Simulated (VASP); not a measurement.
Band gaps of PbTiO3 (cubic perovskite) from VASP (PAW), without and with spin-orbit coupling. Semilocal levels are at their own relaxed cell, hybrids and mBJ at PBE's; 0.00 means no gap at that level.  Unless said otherwise, spin-orbit coupling is left out, though it shifts the bands of the heavy elements here.

The cell of the PBEsol run:

```
PbTiO3
1.0
    3.92264     0.00000     0.00000
    0.00000     3.92264     0.00000
    0.00000     0.00000     3.92264
Ti Pb O
1 1 3
Direct
  0.50000   0.50000   0.50000
  0.00000   0.00000   0.00000
  0.50000   0.00000   0.50000
  0.00000   0.50000   0.50000
  0.50000   0.50000   0.00000
```

```
level   gap without SOC (eV)  gap with SOC (eV)  shift (eV)
------  --------------------  -----------------  ----------
PBEsol                  1.56                  …           …
```

Problem. Some entries are withheld; supply them.

Solution. 
- PBEsol, gap with SOC (eV): 1.53
- PBEsol, shift (eV): -0.03

Only levels that ran to the end are used. Left out are those held back, those with too coarse a band path, GW runs whose mesh misses a band edge, hybrids' fits of cells that aren't cubic and levels without matching references; a question may draw on a part of the rest.

The compound is PbTiO3 in the cubic perovskite structure, the ideal cubic form; the compound distorts at low or room temperature. It was relaxed first. Symmetry was kept, so distortions that lower it aren't found.
